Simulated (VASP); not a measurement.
# SeO: convergence, zero-field splitting by spin-spin coupling

SeO, molecule in box, 2 atoms in the cell. PBE, spin-spin zero-field splitting; PAW potentials Se, O_h (PBE set). VASP 6.6.1.

Wanted: D within 1 %.

Spin moment (muB): 2.

The series start from PRECFOCK: Accurate; Cutoff (eV): 750; Vacuum (Å): 8. Each series keeps the choices made before it, and each single choice may use up half of a tolerance. Times cover all steps of a run.

## PRECFOCK

| PRECFOCK | D (MHz) |
|---|---|
| Accurate | 2.037e4 |
| Normal | 2.038e4 |
| Fast | 2.079e4 |

Chosen: Normal; it ran faster than the first row here, though the host's load varied.

## Cutoff (eV)

| Cutoff (eV) | D (MHz) | Time (s) |
|---|---|---|
| 600 | 2e4 | 54 |
| 750 | 2.038e4 | 84 |
| 900 | 2.047e4 | 104 |
| 1050 (reference) | 2.049e4 | 133 |

Chosen: 900, the loosest value from which every tighter one stays within half of the tolerance.

## Vacuum (Å)

| Vacuum (Å) | D (MHz) |
|---|---|
| 6 | 2.06e4 |
| 8 | 2.047e4 |
| 10 | 2.042e4 |
| 12 | 2.039e4 |
| 15 (reference) | 2.038e4 |

Chosen: 8.

## All choices together

| Input | D (MHz) |
|---|---|
| default cutoff and precision without LASPH, at the starting vacuum (naive) | 2.061e4 |
| chosen settings | 2.047e4 |
| reference settings throughout | 2.04e4 |

The tolerance is met.

## The input

INCAR.step1:
```
SYSTEM = SeO
ALGO     = Normal         ! electronic algorithm
EDIFF    = 1E-6           ! SCF threshold, eV
EDIFFG   = -0.01          ! ionic threshold
ENCUT    = 900            ! plane-wave cutoff, eV
GGA      = PE             ! functional
IBRION   = 2              ! ionic algorithm
ISMEAR   = 0              ! smearing method
ISPIN    = 2              ! spin polarisation
ISYM     = 0            
LASPH    = .TRUE.         ! aspherical terms in the spheres
LCHARG   = .FALSE.        ! write CHGCAR
LMAXMIX  = 4              ! l up to which the mixer works
LORBIT   = 11             ! projections on sites
LREAL    = .FALSE.        ! projectors in reciprocal space
LWAVE    = .TRUE.         ! write WAVECAR
MAGMOM   = 1 1            ! initial moments
NBANDS   = 12             ! bands
NELM     = 200            ! most SCF steps
NSW      = 40             ! ionic steps
NUPDOWN  = 2              ! fixed moment
PREC     = Accurate       ! precision mode
SIGMA    = 0.01           ! smearing width, eV
```

INCAR.step2, as INCAR.step1 but for:
```
- EDIFF = 1E-6
- EDIFFG = -0.01
- IBRION = 2
- ISYM = 0
- LWAVE = .TRUE.
- NSW = 40
+ EDIFF = 1E-7
+ ISTART = 1
+ ISYM = 3
+ LDMATRIX = .TRUE.
+ LWAVE = .FALSE.
+ PRECFOCK = Normal
```

KPOINTS:
```
k-points
0
Gamma
  1 1 1
```

POSCAR.step1:
```
SeO
1.0
    8.0000000000      0.0000000000      0.0000000000
    0.0000000000      8.3000000000      0.0000000000
    0.0000000000      0.0000000000     10.2500000000
Se O
1 1
Direct
    0.5000000000      0.5000000000      0.4195122000
    0.5000000000      0.5000000000      0.5804878000
```

Commands (each step's output is kept before the next begins):
```
cat potpaw_PBE.64/Se/POTCAR potpaw_PBE.64/O_h/POTCAR > POTCAR
cp INCAR.step1 INCAR
cp POSCAR.step1 POSCAR
mpirun -np 4 vasp_std > vasp.out
cp CONTCAR POSCAR
cp INCAR.step2 INCAR
mpirun -np 4 vasp_std > vasp.out
```

Limits: The spin-orbit part of D isn't included, and with heavy atoms it is far larger than this; images across the vacuum add a share that falls as the box grows.

The chosen input took VASP 6.6.1 104 s on 4 cores (Intel Xeon 6975P-C (Granite Rapids)), a shared host.
